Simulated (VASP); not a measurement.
# AsPbBrO2 (Cm) in VASP: single point with LDA

Aim: the single point of AsPbBrO2 with LDA.

All numbers are computed with VASP 6.6.1; they aren't measurements. Logs are shortened: lines on timing, memory, paths and dates and some standing lists are left out, and cuts for length are marked.

## Step 1: The crystal as given

Symmetry: Cm, No. 8, monoclinic system. The conventional cell has a = 6.886 Å, b = 4.121 Å, c = 6.980 Å, α = 90.00°, β = 92.95°, γ = 90.00°. Around As (site symmetry m) lie 2 O at 1.71 to 1.77 Å. Pb (site symmetry m) has 4 O at 2.47 to 2.52 Å as nearest neighbours. O (site symmetry m) is surrounded by 1 As at 1.71 Å. Around O (site symmetry m) lie 1 As at 1.77 Å. Around Br (site symmetry m) lie 3 Pb at 3.07 to 3.10 Å and 2 As at 3.14 Å and 3 O at 3.41 to 3.45 Å.

The cell was built by a generator and needn't be a form met in nature.

## Step 2: Single point, LDA

Contents of INCAR:

```
SYSTEM = AsPbBrO2
  PREC = Accurate
  ENCUT = 520
  EDIFF = 1E-7
  ISMEAR = 0
  SIGMA = 0.01
  LREAL = .FALSE.
  LASPH = .TRUE.
  NELM = 100
  ALGO = Normal
  ISIF = 2
  LWAVE = .FALSE.
  LCHARG = .TRUE.
  GGA = CA
  LELF = .TRUE.
  LVHAR = .TRUE.
  NBANDS = 27
```

Contents of KPOINTS:

```
regular mesh
0
G
  6 6 4
  0 0 0
```

Contents of POSCAR:

```
AsPbBrO2
1.0
    4.0123603770      0.0000000000      0.0000000000
    1.8963082660      3.5359653210      0.0000000000
   -0.3078448580     -0.1842257210      6.9707265740
As Pb O Br
1 1 2 1
Direct
    0.6473938773      0.6473938773      0.3634634868
    0.3790794237      0.3790794237      0.7459405213
    0.4026758636      0.4026758636      0.3939735265
    0.7128481157      0.7128481157      0.6127465452
    0.0497257198      0.0497257198      0.0331759201
```

Potentials or basis: VASP PAW LDA potentials, release 64 (As, Pb_d, O, Br).

Launch:

```
cat potpaw_LDA.64/As/POTCAR potpaw_LDA.64/Pb_d/POTCAR potpaw_LDA.64/O/POTCAR potpaw_LDA.64/Br/POTCAR > POTCAR
mpirun -np 1 vasp_std > vasp.out
```

OUTCAR:

```text
SYSTEM = AsPbBrO2
   PREC = Accurate
   ENCUT = 520
   EDIFF = 1E-7
   ISMEAR = 0
   LREAL = .FALSE.
   LASPH = .TRUE.
   NELM = 100
   ISIF = 2
   GGA = CA

 ion  position               nearest neighbor table
   1  0.647  0.647  0.363-   3 1.71   4 1.77   2 3.32
   2  0.379  0.379  0.746-   3 2.47   4 2.51   4 2.51   4 2.52   5 3.07   5 3.07   5 3.10   1 3.32

   3  0.403  0.403  0.394-   1 1.71   2 2.47
   4  0.713  0.713  0.613-   1 1.77   2 2.51   2 2.51   2 2.52
   5  0.050  0.050  0.033-   2 3.07   2 3.07   2 3.10

  LATTYP: Found a base centered monoclinic cell.
 ALAT       =     6.8858852651
 B/A-ratio  =     0.5984368958
 C/A-ratio  =     1.0136608737
 COS(beta)  =    -0.0513983982

  Lattice vectors:

 A1 = (   4.0123603770,   0.0000000000,   0.0000000000)
 A2 = (   1.8963082660,   3.5359653210,   0.0000000000)
 A3 = (  -0.3078448580,  -0.1842257210,   6.9707265740)

Analysis of symmetry for initial positions (statically):
=====================================================================
 Subroutine PRICEL returns:
 Original cell was already a primitive cell.

 Routine SETGRP: Setting up the symmetry group for a
 base centered monoclinic supercell.

 Subroutine GETGRP returns: Found  2 space group operations
 (whereof  2 operations were pure point group operations)
 out of a pool of  4 trial point group operations.

The static configuration has the point symmetry C_1h.

Analysis of symmetry for dynamics (positions and initial velocities):
=====================================================================
 Subroutine PRICEL returns:
 Original cell was already a primitive cell.

 Routine SETGRP: Setting up the symmetry group for a
 base centered monoclinic supercell.

 Subroutine GETGRP returns: Found  2 space group operations
 (whereof  2 operations were pure point group operations)
 out of a pool of  4 trial point group operations.

The dynamic configuration has the point symmetry C_1h.

 Subroutine INISYM returns: Found  2 space group operations
 (whereof  2 operations are pure point group operations),
 and found     1 'primitive' translations

----------------------------------------------------------------------------------------

                                     Primitive cell

  volume of cell :      98.8977

  direct lattice vectors                    reciprocal lattice vectors
     4.012360377  0.000000000  0.000000000     0.249229856 -0.133659862  0.007474191
     1.896308266  3.535965321  0.000000000     0.000000000  0.282808203  0.007474191
[... 91 lines left out ...]
   EDIFF  = 0.1E-06   stopping-criterion for ELM
   LREAL  =      F    real-space projection
   EDIFFG = 0.1E-05   stopping-criterion for IOM
   NSW    =      0    number of steps for IOM
   IBRION =     -1    ionic relax: 0-MD 1-quasi-New 2-CG
   NFREE  =      0    steps in history (QN), initial steepest desc. (CG)
   ISIF   =      2    stress and relaxation
   ISYM   =      2    0-nonsym 1-usesym 2-fastsym
   POTIM  = 0.5000    time-step for ionic-motion
   TEBEG  =    0.0;   TEEND  =   0.0 temperature during run
   PSTRESS=    0.0 pullay stress
   NELECT =      38.0000    total number of electrons
   NUPDOWN=      -1.0000    fix difference up-down
   EMIN   =  10.00;   EMAX   =-10.00  energy-range for DOS
   EFERMI =   0.00;   METHOD = LEGACY
   ISMEAR =     0;   SIGMA  =   0.01  broadening in eV -4-tet -1-fermi 0-gaus
   EFERMI_NEDOS =   21; number of points for ismear=-14 and -15
   IALGO  =     38    algorithm
   IMIX   =      4    mixing-type and parameters
     AMIX     =   0.40;   BMIX     =  1.00
     AMIX_MAG =   1.60;   BMIX_MAG =  1.00
  volume/ion in A,a.u.               =      19.78       133.48
  Fermi-wavevector in a.u.,A,eV,Ry     =   1.190166  2.249087 19.272571  1.416494
  Thomas-Fermi vector in A             =   2.326256
   LORBIT       =      0    0 simple, 1 ext, 2 COOP (PROOUT), +10 PAW based schemes
   GGA     = CA    functional components
   LHFCALC =     F    Hartree Fock is set to
   AEXX    =    0.0000 exact exchange contribution
   IVDW    =     0    specifies the selected vdW correction
   LEPSILON=     F    determine dielectric tensor
   LRPA    =     F    only Hartree local field effects (RPA)
 non-spin polarized calculation
 Gauss-broadening in eV      SIGMA  =   0.01
  energy-cutoff  :      520.00
  volume of cell :       98.90
 maximum number of plane-waves:      2684
 NGX is ok and might be reduce to    30
   NGX = 15   NGY = 15   NGZ = 25

 number of electron      38.0000000 magnetization

 Free energy of the ion-electron system (eV)
  ---------------------------------------------------
  ext. energy  EPLUGINS =         0.00000000
  ---------------------------------------------------
  free energy    TOTEN  =       -28.01177123 eV

  energy without entropy =      -28.01177123  energy(sigma->0) =      -28.01177123

 E-fermi :   3.3506     XC(G=0):  -9.9785

 val. band max:        3.2524956515   @ k =   0.0000   0.0000   0.0000
 cond. band min:       4.6935267285   @ k =  -0.1667   0.1667   0.0000
 fundamental gap:      1.4410310769
 Fermi energy:         3.3506004458

 k-point     1 :       0.0000    0.0000    0.0000
  band No.  band energies     occupation
      1     -16.0999      2.00000
      2     -14.1713      2.00000
      3     -12.5730      2.00000
      4     -12.5476      2.00000
      5     -12.4694      2.00000
      6     -12.4452      2.00000
[... 709 lines left out ...]
     26      11.5805      0.00000
     27      12.3904      0.00000

 [... further k-points ...]
[... 5 lines left out ...]
  --------------------------------------------------------------------------------------
  -------------------------------------------------------------------------------------
  Total        0.4811879      0.1832711      0.5210924      0.2777564     -0.0105667     -0.0176571
  in kB        7.7954168      2.9690574      8.4418827      4.4997535     -0.1711843     -0.2860515
  external PRESSURE =       6.4021190 kB  Pullay stress =       0.0000000 kB

 VOLUME and BASIS-vectors are now :
 -----------------------------------------------------------------------------
  energy-cutoff  :      520.00
  volume of cell :       98.90
      direct lattice vectors                 reciprocal lattice vectors
     4.012360377  0.000000000  0.000000000     0.249229856 -0.133659862  0.007474191
     1.896308266  3.535965321  0.000000000     0.000000000  0.282808203  0.007474191
    -0.307844858 -0.184225721  6.970726574     0.000000000  0.000000000  0.143457069

 POSITION                                       TOTAL-FORCE (eV/Angst)
 -----------------------------------------------------------------------------------
      3.71335      2.22220      2.53360         0.273284      0.163543     -0.318730
      2.01022      1.20299      5.19975        -0.006428     -0.003846      0.039349
      2.25800      1.35127      2.74628        -0.306796     -0.183598      0.043510
      4.02335      2.40772      4.27129         0.041814      0.025023      0.227043
      0.28360      0.16972      0.23126        -0.001875     -0.001122      0.008828
 -----------------------------------------------------------------------------------
    total drift:                                0.000333      0.000199     -0.000815

  FREE ENERGIE OF THE ION-ELECTRON SYSTEM (eV)
  ---------------------------------------------------
  free  energy   TOTEN  =       -28.0117712267 eV

  energy  without entropy=      -28.0117712267  energy(sigma->0) =      -28.01177123
```

OSZICAR:

```text
N       E                     dE             d eps       ncg     rms          rms(c)
DAV:   1     0.357867040197E+03    0.35787E+03   -0.17822E+04  2541   0.141E+03
DAV:   2     0.130787814471E+02   -0.34479E+03   -0.32768E+03  2691   0.367E+02
DAV:   3    -0.302787569368E+02   -0.43358E+02   -0.42200E+02  3355   0.136E+02
DAV:   4    -0.318878600078E+02   -0.16091E+01   -0.16001E+01  2982   0.280E+01
DAV:   5    -0.319305944591E+02   -0.42734E-01   -0.42717E-01  3051   0.493E+00    0.128E+01
DAV:   6    -0.282926536580E+02    0.36379E+01   -0.15168E+01  3009   0.302E+01    0.636E+00
DAV:   7    -0.280679490860E+02    0.22470E+00   -0.18800E+00  2763   0.960E+00    0.315E+00
DAV:   8    -0.280263308239E+02    0.41618E-01   -0.53172E-01  3031   0.444E+00    0.897E-01
DAV:   9    -0.280112621193E+02    0.15069E-01   -0.42327E-02  3680   0.173E+00    0.262E-01
DAV:  10    -0.280117427564E+02   -0.48064E-03   -0.97056E-03  2736   0.605E-01    0.825E-02
DAV:  11    -0.280117612867E+02   -0.18530E-04   -0.46157E-04  3198   0.167E-01    0.459E-02
DAV:  12    -0.280117723867E+02   -0.11100E-04   -0.15779E-04  2763   0.747E-02    0.205E-02
DAV:  13    -0.280117704958E+02    0.18909E-05   -0.27633E-05  3799   0.465E-02    0.521E-03
DAV:  14    -0.280117710970E+02   -0.60123E-06   -0.58832E-06  2720   0.157E-02    0.297E-03
DAV:  15    -0.280117712154E+02   -0.11835E-06   -0.92252E-07  2872   0.588E-03    0.727E-04
DAV:  16    -0.280117712267E+02   -0.11381E-07   -0.51937E-08  1634   0.153E-03
   1 F= -.28011771E+02 E0= -.28011771E+02  d E =-.622544E-46
```

stdout:

```text
POSCAR found type information on POSCAR AsPbO Br
 POSCAR found :  4 types and       5 ions
 scaLAPACK will be used
 LDA part: xc-table for (Slater(with rela. corr.)+CA(PZ))
 , standard interpolation
 POSCAR, INCAR and KPOINTS ok, starting setup
 FFT: planning ... GRIDC
 FFT: planning ... GRID_SOFT
 FFT: planning ... GRID
 WAVECAR not read
 entering main loop
```

Wall time 4.7 min (1 thread of AMD EPYC 7R13 (Zen 3), shared host); peak memory 0.24 GiB.

What came out:

```yaml
Free_energy: -28.0118 eV
Pressure: 0.6 GPa
Largest_force: 0.451 eV/Å
Band_gap_on_the_k_mesh: 1.44 eV, indirect (least direct gap 1.79 eV)
```

Forces on the atoms (eV/Å):
```
As   0.273  0.164 -0.319
Pb  -0.006 -0.004  0.039
O   -0.307 -0.184  0.044
O    0.042  0.025  0.227
Br  -0.002 -0.001  0.009
```

Caveat: spin-orbit coupling is left out, which as a rule narrows the gap of such compounds by several tenths of an eV. A k mesh can miss the band edges.
